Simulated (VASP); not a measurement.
Method: optB88-vdW, VASP's PBE PAW potentials (set 64) (plane waves; VASP).

A VASP calculation is set up with these files.

### KPOINTS
```
Automatic mesh
0
G
  8 8 8
```

**INCAR**
```
AGGAC = 0.0
ALGO = Normal
EDIFF = 1E-7
ENCUT = 520
GGA = BO
ISIF = 2
ISMEAR = -5
LASPH = .TRUE.
LCHARG = .TRUE.
LMAXMIX = 4
LORBIT = 11
LREAL = .FALSE.
LUSE_VDW = .TRUE.
LWAVE = .FALSE.
NEDOS = 601
NELM = 100
PARAM1 = 0.1833333333
PARAM2 = 0.22
PREC = Accurate
SYSTEM = TlBr
```

File POSCAR:
```
TlBr
1
    3.9900000000     0.0000000000     0.0000000000
    0.0000000000     3.9900000000     0.0000000000
    0.0000000000     0.0000000000     3.9900000000
Tl Br
1 1
Direct
  0.0000000000   0.0000000000   0.0000000000
  0.5000000000   0.5000000000   0.5000000000
```

POTCAR, in this order: Tl_d Br (PBE.64 set). Program: vasp_std.

Output

OSZICAR:
```
       N       E                     dE             d eps       ncg     rms          rms(c)
DAV:   1     0.101551251589E+03    0.10155E+03   -0.98496E+03  1036   0.124E+03
DAV:   2     0.269693410340E+01   -0.98854E+02   -0.96540E+02  1238   0.246E+02
DAV:   3    -0.111921342523E+01   -0.38161E+01   -0.38095E+01  1052   0.437E+01
DAV:   4    -0.114146521534E+01   -0.22252E-01   -0.22251E-01  1166   0.405E+00
DAV:   5    -0.114169398476E+01   -0.22877E-03   -0.22877E-03  1148   0.402E-01    0.269E+00
DAV:   6    -0.872904986502E+00    0.26879E+00   -0.49702E-01  1114   0.388E+00    0.153E+00
DAV:   7    -0.849740669453E+00    0.23164E-01   -0.14967E-01  1028   0.192E+00    0.849E-01
DAV:   8    -0.851082377621E+00   -0.13417E-02   -0.18649E-02  1016   0.102E+00    0.125E-01
DAV:   9    -0.850835393939E+00    0.24698E-03   -0.14843E-03  1154   0.234E-01    0.700E-02
DAV:  10    -0.850990307590E+00   -0.15491E-03   -0.44727E-04  1010   0.137E-01    0.206E-02
DAV:  11    -0.850989465395E+00    0.84220E-06   -0.44465E-05  1088   0.499E-02    0.624E-03
DAV:  12    -0.850990509721E+00   -0.10443E-05   -0.32157E-06  1064   0.136E-02    0.198E-03
DAV:  13    -0.850990650077E+00   -0.14036E-06   -0.22627E-07  1090   0.425E-03    0.473E-04
DAV:  14    -0.850990691246E+00   -0.41169E-07   -0.19083E-08   550   0.109E-03
   1 F= -.85099069E+00 E0= -.85099069E+00  d E =0.000000E+00
```

**OUTCAR**
```
------------------------ aborting loop because EDIFF is reached ----------------------------------------
  FORCE on cell =-STRESS in cart. coord.  units (eV):
  Direction    XX          YY          ZZ          XY          YZ          ZX
  --------------------------------------------------------------------------------------
  Total        0.0114033      0.0114033      0.0114033      0.0000000      0.0000000      0.0000000
  in kB        0.2876210      0.2876210      0.2876210      0.0000000      0.0000000      0.0000000
  external PRESSURE =       0.2876210 kB  Pullay stress =       0.0000000 kB
  volume of cell :       63.52
      direct lattice vectors                 reciprocal lattice vectors
     3.990000000  0.000000000  0.000000000     0.250626566  0.000000000  0.000000000
     0.000000000  3.990000000  0.000000000     0.000000000  0.250626566  0.000000000
     0.000000000  0.000000000  3.990000000     0.000000000  0.000000000  0.250626566
  FREE ENERGIE OF THE ION-ELECTRON SYSTEM (eV)
  ---------------------------------------------------
  free  energy   TOTEN  =        -0.8509906912 eV

  energy  without entropy=       -0.8509906912  energy(sigma->0) =       -0.85099069

 total charge

# of ion       s       p       d       tot
------------------------------------------
    1        1.304   0.132   9.660  11.096
    2        1.636   3.229   0.007   4.871
--------------------------------------------------
tot          2.940   3.361   9.667  15.967
```
(Selected blocks of OUTCAR.)

The compound is TlBr in the CsCl type structure. The cell was not relaxed at this level.
